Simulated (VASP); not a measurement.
# SiOsPd in VASP: a series of runs

The runs below take SiOsPd through single point, with PBE.

Everything below comes from runs of VASP 6.6.1. Logs are shortened: lines on timing, memory, paths and dates and some standing lists are left out, and cuts for length are marked.

## (1) Starting point

The cell holds a slab with vacuum, 12 atoms: a = 7.186 Å, b = 5.923 Å, c = 11.269 Å, α = 90.00°, β = 90.00°, γ = 90.02°.

The cell was built by a generator and needn't be a form met in nature.

## (2) Single point, PBE

INCAR reads:

```
PREC = Accurate
ENCUT = 520
EDIFF = 1E-7
ISMEAR = -1
SIGMA = 0.05
LREAL = F
LASPH = T
NELM = 100
ALGO = Fast
ISIF = 2
LWAVE = F
LCHARG = F
GGA = PE
NBANDS = 56
```

KPOINTS reads:

```
Automatic mesh
0
Gamma
  2 3 2
```

POSCAR reads:

```
SiOsPd
1.0
    7.1860630000      0.0000000000      0.0000000000
   -0.0024770000      5.9227620000      0.0000000000
    0.0000000000      0.0000000000     11.2693710000
Os Si Pd
4 4 4
Direct
    0.1335289015      0.0908753382      0.0750626632
    0.6943606712      0.5508793026      0.2299361695
    0.3479730273      0.5256748456      0.0887504724
    0.7953488290      1.0015310424      0.2267815125
    0.6095468152      0.7326667862      0.0758049407
    0.1191405807      0.7467576783      0.2646254170
    0.8591133264      0.2795670331      0.0645341253
    0.3544644452      0.2712292002      0.2399601539
    0.5730537120      0.0977299105      0.0695188755
    0.0411601935      0.3971511940      0.2437172403
    0.9293841137      0.6745224610      0.1006936412
    0.4182363413      0.8904713713      0.2327424485
```

Potentials or basis: VASP PAW PBE potentials, release 64 (Os, Si, Pd).

Command:

```bash
cat potpaw_PBE.64/Os/POTCAR potpaw_PBE.64/Si/POTCAR potpaw_PBE.64/Pd/POTCAR > POTCAR
mpirun -np 1 vasp_std > vasp.out
```

OUTCAR:

```text
PREC = Accurate
   ENCUT = 520
   EDIFF = 1E-7
   ISMEAR = -1
   LREAL = F
   LASPH = T
   NELM = 100
   ISIF = 2
   GGA = PE

 ion  position               nearest neighbor table
   1  0.134  0.091  0.075-   7 2.27   8 2.67  10 2.71  11 2.88   6 2.95  12 2.96   3 3.00   4 3.02
                             9 3.16
   2  0.694  0.551  0.230-   5 2.13  11 2.35  10 2.66   7 2.73   4 2.77  12 2.83   8 2.95   3 2.96
                             4 3.33   9 3.35
   3  0.348  0.526  0.089-   5 2.25   8 2.28  12 2.75   6 2.89  10 2.91   2 2.96   1 3.00   9 3.02
                            11 3.14
   4  0.795  0.002  0.227-   9 2.45   7 2.50  11 2.59   5 2.69   2 2.77  12 2.79   6 2.81  10 2.94
                             1 3.02   2 3.33
   5  0.610  0.733  0.076-   2 2.13   9 2.18   3 2.25  11 2.34  12 2.43   4 2.69
   6  0.119  0.747  0.265-  10 2.16  11 2.34  12 2.34   4 2.81   3 2.89   1 2.95
   7  0.859  0.280  0.065-   1 2.27   9 2.32  11 2.43   4 2.50  10 2.50   2 2.73
   8  0.354  0.271  0.240-   3 2.28  12 2.30  10 2.37   1 2.67   9 2.69   2 2.95
   9  0.573  0.098  0.070-   5 2.18   7 2.32   4 2.45  12 2.48   8 2.69   3 3.02   1 3.16   2 3.35

  10  0.041  0.397  0.244-   6 2.16   8 2.37  11 2.44   7 2.50   2 2.66   1 2.71   3 2.91   4 2.94

  11  0.929  0.675  0.101-   6 2.34   5 2.34   2 2.35   7 2.43  10 2.44   4 2.59   1 2.88   3 3.14

  12  0.418  0.890  0.233-   8 2.30   6 2.34   5 2.43   9 2.48   3 2.75   4 2.79   2 2.83   1 2.96

  Warning from LATTYP: Monoclinic adjustment (A1->A3, A2->A1, A3->A2)!
  LATTYP: Found a simple monoclinic cell.
 ALAT       =     5.9227625180
 B/A-ratio  =     1.9027220770
 C/A-ratio  =     1.2132958190
 COS(beta)  =    -0.0004182170

  Lattice vectors:

 A1 = (  -0.0024770000,   5.9227620000,   0.0000000000)
 A2 = (   0.0000000000,   0.0000000000,  11.2693710000)
 A3 = (   7.1860630000,   0.0000000000,   0.0000000000)

Analysis of symmetry for initial positions (statically):
=====================================================================
 Subroutine PRICEL returns:
 Original cell was already a primitive cell.

 Routine SETGRP: Setting up the symmetry group for a
 simple monoclinic supercell.

 Subroutine GETGRP returns: Found  1 space group operations
 (whereof  1 operations were pure point group operations)
 out of a pool of  4 trial point group operations.

The static configuration has the point symmetry C_1 .

Analysis of symmetry for dynamics (positions and initial velocities):
=====================================================================
 Subroutine PRICEL returns:
 Original cell was already a primitive cell.

 Routine SETGRP: Setting up the symmetry group for a
 simple monoclinic supercell.

 Subroutine GETGRP returns: Found  1 space group operations
 (whereof  1 operations were pure point group operations)
 out of a pool of  4 trial point group operations.

The dynamic configuration has the point symmetry C_1 .

 Subroutine INISYM returns: Found  1 space group operations
 (whereof  1 operations are pure point group operations),
 and found     1 'primitive' translations

----------------------------------------------------------------------------------------

                                     Primitive cell

  volume of cell :     479.6395

  direct lattice vectors                    reciprocal lattice vectors
     7.186063000  0.000000000  0.000000000     0.139158257  0.000058198  0.000000000
    -0.002477000  5.922762000  0.000000000     0.000000000  0.168840146  0.000000000
     0.000000000  0.000000000 11.269371000     0.000000000  0.000000000  0.088736097

  length of vectors
     7.186063000  5.922762518 11.269371000     0.139158269  0.168840146  0.088736097

  position of ions in fractional coordinates (direct lattice)
     0.133528902  0.090875338  0.075062663
     0.694360671  0.550879303  0.229936170
     0.347973027  0.525674846  0.088750472
     0.795348829  0.001531042  0.226781512
     0.609546815  0.732666786  0.075804941
     0.119140581  0.746757678  0.264625417
     0.859113326  0.279567033  0.064534125
     0.354464445  0.271229200  0.239960154
     0.573053712  0.097729911  0.069518876
     0.041160193  0.397151194  0.243717240
     0.929384114  0.674522461  0.100693641
     0.418236341  0.890471371  0.232742448

  ion indices of the primitive-cell ions
   primitive index   ion index
                 1           1
                 2           2
                 3           3
                 4           4
                 5           5
                 6           6
                 7           7
                 8           8
                 9           9
                10          10
                11          11
                12          12

----------------------------------------------------------------------------------------

 KPOINTS: Automatic mesh

Automatic generation of k-mesh.
 Grid dimensions read from file:
 generate k-points for:    2    3    2

 Generating k-lattice:

  Cartesian coordinates                     Fractional coordinates (reciprocal lattice)
     0.069579128  0.000029099  0.000000000     0.500000000  0.000000000  0.000000000
     0.000000000  0.056280049  0.000000000     0.000000000  0.333333333  0.000000000
     0.000000000  0.000000000  0.044368049     0.000000000  0.000000000  0.500000000

  Length of vectors
     0.069579134  0.056280049  0.044368049

  Shift w.r.t. Gamma in fractional coordinates (k-lattice)
     0.000000000  0.000000000  0.000000000

 Subroutine IBZKPT returns following result:
 ===========================================

 Found      8 irreducible k-points:

 Following reciprocal coordinates:
            Coordinates               Weight
  0.000000  0.000000  0.000000      1.000000
  0.500000 -0.000000  0.000000      1.000000
  0.000000  0.333333  0.000000      2.000000
  0.500000  0.333333  0.000000      2.000000
  0.000000  0.000000  0.500000      1.000000
  0.500000 -0.000000  0.500000      1.000000
  0.000000  0.333333  0.500000      2.000000
  0.500000  0.333333  0.500000      2.000000
   k-points           NKPTS =      8   k-points in BZ     NKDIM =      8   number of bands    NBANDS=     56
   number of dos      NEDOS =    301   number of ions     NIONS =     12
   total plane-waves  NPLWV = 217728
   dimension x,y,z NGX =    54 NGY =   48 NGZ =   84
   dimension x,y,z NGXF=   108 NGYF=   96 NGZF=  168
   ions per type =               4   4   4
   NGX,Y,Z   is equivalent  to a cutoff of  12.49, 13.47, 12.39 a.u.
   NGXF,Y,Z  is equivalent  to a cutoff of  24.99, 26.95, 24.78 a.u.
 SYSTEM =  unknown system
   PREC   = accura    normal or accurate (medium, high low for compatibility)
   ISTART =      0    job   : 0-new  1-cont  2-samecut
   ICHARG =      2    charge: 1-file 2-atom 10-const
   ISPIN  =      1    spin polarized calculation?
   LNONCOLLINEAR =      F non collinear calculations
   LSORBIT =      F    spin-orbit coupling
   LASPH  =      T    aspherical Exc in radial PAW
   ENCUT  =  520.0 eV  38.22 Ry    6.18 a.u.  13.36 11.01 20.95*2*pi/ulx,y,z
   NELM   =    100;   NELMIN=  2; NELMDL= -5     # of ELM steps
   EDIFF  = 0.1E-06   stopping-criterion for ELM
   LREAL  =      F    real-space projection
   EDIFFG = 0.1E-05   stopping-criterion for IOM
   NSW    =      0    number of steps for IOM
   IBRION =     -1    ionic relax: 0-MD 1-quasi-New 2-CG
   NFREE  =      0    steps in history (QN), initial steepest desc. (CG)
   ISIF   =      2    stress and relaxation
   ISYM   =      2    0-nonsym 1-usesym 2-fastsym
   POTIM  = 0.5000    time-step for ionic-motion
   TEBEG  =    0.0;   TEEND  =   0.0 temperature during run
   PSTRESS=    0.0 pullay stress
   NELECT =      88.0000    total number of electrons
   NUPDOWN=      -1.0000    fix difference up-down
   EMIN   =  10.00;   EMAX   =-10.00  energy-range for DOS
   EFERMI =   0.00;   METHOD = LEGACY
   ISMEAR =    -1;   SIGMA  =   0.05  broadening in eV -4-tet -1-fermi 0-gaus
   EFERMI_NEDOS =   21; number of points for ismear=-14 and -15
   IALGO  =     68    algorithm
   IMIX   =      4    mixing-type and parameters
     AMIX     =   0.40;   BMIX     =  1.00
     AMIX_MAG =   1.60;   BMIX_MAG =  1.00
  volume/ion in A,a.u.               =      39.97       269.73
  Fermi-wavevector in a.u.,A,eV,Ry     =   0.930245  1.757908 11.773883  0.865356
  Thomas-Fermi vector in A             =   2.056613
   LORBIT       =      0    0 simple, 1 ext, 2 COOP (PROOUT), +10 PAW based schemes
   GGA     = PE    functional components
   LHFCALC =     F    Hartree Fock is set to
   AEXX    =    0.0000 exact exchange contribution
   IVDW    =     0    specifies the selected vdW correction
   LEPSILON=     F    determine dielectric tensor
   LRPA    =     F    only Hartree local field effects (RPA)
 non-spin polarized calculation
 RMM-DIIS sequential band-by-band and
  energy-cutoff  :      520.00
  volume of cell :      479.64
 maximum number of plane-waves:     12948
 NGX is ok and might be reduce to    54
   NGX = 27   NGY = 23   NGZ = 41

 number of electron      87.9999997 magnetization

 Free energy of the ion-electron system (eV)
  ---------------------------------------------------
  ext. energy  EPLUGINS =         0.00000000
  ---------------------------------------------------
  free energy    TOTEN  =       -74.54949109 eV

  energy without entropy =      -74.44195837  energy(sigma->0) =      -74.49572473

 E-fermi :   0.4157     XC(G=0):  -6.1006

 val. band max:        0.3713396453   @ k =   0.0000   0.0000   0.5000
 cond. band min:       0.4290464459   @ k =   0.0000   0.3333   0.5000
 fundamental gap:      0.0577068005
 Fermi energy:         0.4157294889

 k-point     1 :       0.0000    0.0000    0.0000
  band No.  band energies     occupation
      1      -9.9373      2.00000
      2      -8.5791      2.00000
      3      -8.3161      2.00000
      4      -7.8860      2.00000
      5      -5.6769      2.00000
      6      -5.5109      2.00000
[... 48 lines left out ...]
     55       3.3523      0.00000
     56       3.8345      0.00000

 k-point     2 :       0.5000   -0.0000    0.0000
  band No.  band energies     occupation
      1      -9.5587      2.00000
      2      -9.0811      2.00000
      3      -8.2238      2.00000
      4      -7.8748      2.00000
      5      -5.8369      2.00000
      6      -5.7644      2.00000
[... 48 lines left out ...]
     55       3.4739      0.00000
     56       3.6656      0.00000

 k-point     3 :       0.0000    0.3333    0.0000
  band No.  band energies     occupation
      1      -9.5861      2.00000
      2      -8.6629      2.00000
      3      -8.3166      2.00000
      4      -8.0228      2.00000
      5      -5.7907      2.00000
      6      -5.6061      2.00000
[... 48 lines left out ...]
     55       3.5187      0.00000
     56       4.0786      0.00000

 k-point     4 :       0.5000    0.3333    0.0000
  band No.  band energies     occupation
      1      -9.3194      2.00000
      2      -8.7946      2.00000
      3      -8.3579      2.00000
      4      -8.0788      2.00000
      5      -5.9240      2.00000
      6      -5.7916      2.00000
[... 48 lines left out ...]
     55       3.6471      0.00000
     56       3.9343      0.00000

 k-point     5 :       0.0000    0.0000    0.5000
  band No.  band energies     occupation
      1      -9.9373      2.00000
      2      -8.5791      2.00000
      3      -8.3161      2.00000
      4      -7.8860      2.00000
      5      -5.6769      2.00000
      6      -5.5109      2.00000
[... 48 lines left out ...]
     55       3.3530      0.00000
     56       3.8206      0.00000

 k-point     6 :       0.5000   -0.0000    0.5000
  band No.  band energies     occupation
      1      -9.5587      2.00000
      2      -9.0811      2.00000
      3      -8.2238      2.00000
      4      -7.8748      2.00000
      5      -5.8369      2.00000
      6      -5.7644      2.00000
[... 48 lines left out ...]
     55       3.4764      0.00000
     56       3.6767      0.00000

 k-point     7 :       0.0000    0.3333    0.5000
  band No.  band energies     occupation
      1      -9.5861      2.00000
      2      -8.6629      2.00000
      3      -8.3166      2.00000
      4      -8.0228      2.00000
      5      -5.7907      2.00000
      6      -5.6061      2.00000
[... 48 lines left out ...]
     55       3.5187      0.00000
     56       4.0925      0.00000

 k-point     8 :       0.5000    0.3333    0.5000
  band No.  band energies     occupation
      1      -9.3194      2.00000
      2      -8.7946      2.00000
      3      -8.3579      2.00000
      4      -8.0788      2.00000
      5      -5.9240      2.00000
      6      -5.7916      2.00000
[... 48 lines left out ...]
     55       3.6611      0.00000
     56       4.0151      0.00000

------------------------ aborting loop because EDIFF is reached ----------------------------------------

  FORCE on cell =-STRESS in cart. coord.  units (eV):
  Direction    XX          YY          ZZ          XY          YZ          ZX
  --------------------------------------------------------------------------------------
  -------------------------------------------------------------------------------------
  Total        7.7495425      7.4475605     17.3038536     -1.5617731     -8.0339958      0.4303584
  in kB       25.8864008     24.8776668     57.8014104     -5.2169124    -26.8365822      1.4375599
  external PRESSURE =      36.1884927 kB  Pullay stress =       0.0000000 kB

 VOLUME and BASIS-vectors are now :
 -----------------------------------------------------------------------------
  energy-cutoff  :      520.00
  volume of cell :      479.64
      direct lattice vectors                 reciprocal lattice vectors
     7.186063000  0.000000000  0.000000000     0.139158257  0.000058198  0.000000000
    -0.002477000  5.922762000  0.000000000     0.000000000  0.168840146  0.000000000
     0.000000000  0.000000000 11.269371000     0.000000000  0.000000000  0.088736097

 POSITION                                       TOTAL-FORCE (eV/Angst)
 -----------------------------------------------------------------------------------
      0.95932      0.53823      0.84591         1.474590     -0.328798      1.838771
      4.98835      3.26273      2.59124        -2.962756     -3.071434      4.470494
      2.49925      3.11345      1.00016        -2.412594     -0.982026      0.218138
      5.71542      0.00907      2.55569         2.116146     -0.363539      1.579351
      4.37843      4.33941      0.85427        -0.269952      0.402290     -3.357043
      0.85430      4.42287      2.98216         0.069139      3.210309      0.068835
      6.17295      1.65581      0.72726        -0.040664      0.041105      0.060145
      2.54653      1.60643      2.70420         0.801899     -0.110911     -0.040556
      4.11776      0.57883      0.78343        -1.839771      3.983899     -3.288311
      0.29480      2.35223      2.74654         0.777674     -3.872549      2.181124
      6.67694      3.99504      1.13475         3.320356      1.935260     -6.114852
      3.00327      5.27405      2.62286        -1.034067     -0.843606      2.383905
 -----------------------------------------------------------------------------------
    total drift:                                0.000481     -0.000021     -0.000396

  FREE ENERGIE OF THE ION-ELECTRON SYSTEM (eV)
  ---------------------------------------------------
  free  energy   TOTEN  =       -74.5494910931 eV

  energy  without entropy=      -74.4419583732  energy(sigma->0) =      -74.49572473
```

It took 5 min on 1 thread of Intel Xeon 6975P-C (Granite Rapids), shared host; peak memory 0.62 GiB.

Results:

| Property | Result |
| --- | --- |
| Free energy | -74.5495 eV |
| Largest force | 7.222 eV/Å |
| Band gap on the k mesh | none (metal or under the smearing width) |

Forces in eV/Å, atoms in the order of the input:
```
Os   1.475 -0.329  1.839
Os  -2.963 -3.071  4.470
Os  -2.413 -0.982  0.218
Os   2.116 -0.364  1.579
Si  -0.270  0.402 -3.357
Si   0.069  3.210  0.069
Si  -0.041  0.041  0.060
Si   0.802 -0.111 -0.041
Pd  -1.840  3.984 -3.288
Pd   0.778 -3.873  2.181
Pd   3.320  1.935 -6.115
Pd  -1.034 -0.844  2.384
```

Caveat: the k mesh is coarse (spacing up to 0.44 Å⁻¹), so the values aren't converged. The run has no spin-orbit coupling, so splittings on Os are missing.

## (3) Single point, PBE

INCAR reads:

```
SYSTEM = SiOsPd
  PREC = Accurate
  ENCUT = 520
  EDIFF = 1E-7
  ISMEAR = -1
  SIGMA = 0.05
  LREAL = .FALSE.
  LASPH = .TRUE.
  NELM = 100
  ALGO = Fast
  ISIF = 2
  LWAVE = .FALSE.
  LCHARG = .TRUE.
  GGA = PE
  LELF = .TRUE.
  LVHAR = .TRUE.
  NBANDS = 56
```

KPOINTS reads:

```
Automatic mesh
0
G
  2 3 2
  0 0 0
```

POSCAR reads:

```
SiOsPd
1.0
    7.1860630000      0.0000000000      0.0000000000
   -0.0024770000      5.9227620000      0.0000000000
    0.0000000000      0.0000000000     11.2693710000
Os Si Pd
4 4 4
Direct
    0.1353507211      0.0935845472      0.0754496413
    0.6860219005      0.5408138973      0.2343595752
    0.3435634929      0.5276158319      0.0927616989
    0.8074738158      1.0043243338      0.2277873361
    0.6028193974      0.6968782470      0.0478228998
    0.1137381833      0.7976386693      0.2674230887
    0.8518517580      0.2892206373      0.0583081345
    0.3595322094      0.2701281936      0.2382407146
    0.5680491314      0.1242815430      0.0578385431
    0.0475841759      0.3798487935      0.2517595703
    0.9422393907      0.6910063244      0.0881602886
    0.4116980809      0.8790255290      0.2386098568
```

Potentials or basis: VASP PAW PBE potentials, release 64 (Os, Si, Pd).

Command:

```bash
cat potpaw_PBE.64/Os/POTCAR potpaw_PBE.64/Si/POTCAR potpaw_PBE.64/Pd/POTCAR > POTCAR
mpirun -np 1 vasp_std > vasp.out
```

Wall time 5.5 min (1 thread of Intel Xeon 6975P-C (Granite Rapids), shared host); peak memory 0.6 GiB.

The run converged. Its results:

| Property | Result |
| --- | --- |
| Free energy | -77.1783 eV |
| Largest force | 3.497 eV/Å |
| Band gap on the k mesh | none (metal or under the smearing width) |

Forces on the atoms (eV/Å):
```
Os   0.772  0.105  1.670
Os  -0.923 -0.295 -0.848
Os  -3.325 -1.061 -0.216
Os   0.706 -0.446  0.181
Si   2.229  1.641  0.012
Si  -2.253  0.341 -0.702
Si   0.997  0.258  0.965
Si   1.298 -0.693  0.470
Pd  -1.356 -0.056 -0.616
Pd  -0.226  0.438  0.701
Pd   0.589 -0.465 -2.019
Pd   1.492  0.235  0.401
```

Levels at points of the mesh, in eV from the Fermi level:
```tsv
k point	band 42	band 43	band 44	band 45	band 46	band 47
(0.00, 0.00, 0.00)	-0.46	-0.27	-0.06	0.02	0.35	0.42
(0.50, 0.00, 0.00)	-0.39	-0.26	-0.09	0.02	0.30	0.41
(0.00, 0.00, 0.50)	-0.46	-0.27	-0.06	0.02	0.35	0.42
(0.50, 0.00, 0.50)	-0.39	-0.26	-0.09	0.02	0.30	0.41
```

Caveat: the k mesh is coarse (spacing up to 0.44 Å⁻¹), so the values aren't converged.

[end of part 1 of 2]
